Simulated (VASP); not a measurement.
Method: PBE GGA, VASP's PBE PAW potentials (set 64) (plane waves; VASP 6.6.1).

A VASP calculation is set up with these files.

### POSCAR
```
Hf3N4
1
   -3.3374050000     3.3374050000     3.3374050000
    3.3374050000    -3.3374050000     3.3374050000
    3.3374050000     3.3374050000    -3.3374050000
Hf N
6 8
Direct
  0.8750000000   0.2500000000   0.1250000000
  0.7500000000   0.3750000000   0.6250000000
  0.6250000000   0.7500000000   0.3750000000
  0.2500000000   0.1250000000   0.8750000000
  0.1250000000   0.8750000000   0.2500000000
  0.3750000000   0.6250000000   0.7500000000
  0.5000000000   0.0000000000   0.6336600000
  0.0000000000   0.1336600000   0.5000000000
  0.8663400000   0.8663400000   0.8663400000
  0.1336600000   0.5000000000   0.0000000000
  0.0000000000   0.6336600000   0.5000000000
  0.5000000000   0.0000000000   0.1336600000
  0.6336600000   0.5000000000   0.0000000000
  0.3663400000   0.3663400000   0.3663400000
```

KPOINTS:
```
Automatic mesh
0
Gamma
6 6 6
0.5 0.5 0.5
```

File KPOINTS_OPT:
```
k-points along high-symmetry lines
10
Line-mode
Reciprocal
  0.000000   0.000000   0.000000 ! GAMMA
  0.500000  -0.500000   0.500000 ! H

  0.500000  -0.500000   0.500000 ! H
  0.000000   0.000000   0.500000 ! N

  0.000000   0.000000   0.500000 ! N
  0.000000   0.000000   0.000000 ! GAMMA

  0.000000   0.000000   0.000000 ! GAMMA
  0.250000   0.250000   0.250000 ! P

  0.250000   0.250000   0.250000 ! P
  0.500000  -0.500000   0.500000 ! H

  0.250000   0.250000   0.250000 ! P
  0.000000   0.000000   0.500000 ! N
```

### INCAR
```
# general
SYSTEM  = Hf3N4
PREC    = Accurate
ENCUT   = 400   # plane-wave cut-off (eV)
LREAL   = Auto   # projection in real space or not
LASPH   = .TRUE.   # aspherical one-centre terms
NBANDS  = 56

# electronic loop
EDIFF   = 1E-6   # SCF stop (eV)
NELM    = 100   # most electronic steps
ALGO    = Normal   # blocked Davidson
LMAXMIX = 6   # l cut-off of mixed one-centre charges

# smearing
ISMEAR  = 0
SIGMA   = 0.02

# functional
GGA     = PE

# ions
ISIF    = 2   # forces and stress, cell fixed

# output
LWAVE   = .FALSE.
LCHARG  = .FALSE.
```

POTCAR, in this order: Hf_pv N (PBE.64 set). Program: vasp_std.

At this cut-off the stress carries a Pulay error, which pulls relaxed volumes low. Unless said otherwise, spin-orbit coupling is left out, though it shifts the bands of the heavy elements here.

Question: What does the run give for the energy per atom (σ→0), largest force, band gap (over mesh and band path)?

Answer: 
| Quantity | Value |
|---|---|
| energy per atom (σ→0) | -10.614 eV/atom |
| band gap (over mesh and band path) | 1.01 eV |
| largest force | 0.108 eV/Å |

File OSZICAR:
```
...
DAV:  13    -0.148594201717E+03   -0.28255E-05   -0.15747E-06  1120   0.709E-03    0.149E-02
DAV:  14    -0.148594201450E+03    0.26702E-06   -0.25046E-07  1112   0.244E-03
   1 F= -.14859420E+03 E0= -.14859420E+03  d E =-.200556E-39
       N       E                     dE             ncg
       N       E                     dE             ncg
       N       E                     dE             ncg
       N       E                     dE             ncg
       N       E                     dE             ncg
```

The structure comes from a computed database's Hf3N4 entry (cubic, space group I-43d). The cell was not relaxed at this level. The run is one of a series of settings (NBANDS = 56 against the base run), some of them coarse on purpose.
